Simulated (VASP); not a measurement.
Here is the system:

```xyz
3
Lattice="1.5014 -2.6005 0.0000 1.5014 2.6005 0.0000 0.0000 0.0000 3.2891" Properties=species:S:1:pos:R:3 pbc="T T T"
Al     1.5014     2.6005     0.0000
B      1.5014     0.8668     1.6445
B      1.5014    -0.8668     1.6445
```

These are rev-vdW-DF2, VASP's PBE PAW potentials (set 64) (plane waves; VASP) values and carry that method's errors. Run with 520 eV cut-off, Gaussian smearing of 0.050 eV, potentials Al B.

Task: What does the run give for the band gap (along the path) with the smallest direct gap where there is one?

Result: 
```
Property                                                      Value
-------------------------  ----------------------------------------
band gap (along the path)  none (metal, semimetal or under 0.01 eV)
```

The absolute energy has meaning only against runs of the same code, potentials and settings.

The compound is AlB2 in the AlB2 type structure. It was relaxed first. The electron count is odd and the run is not spin-polarised, which forces a metal.
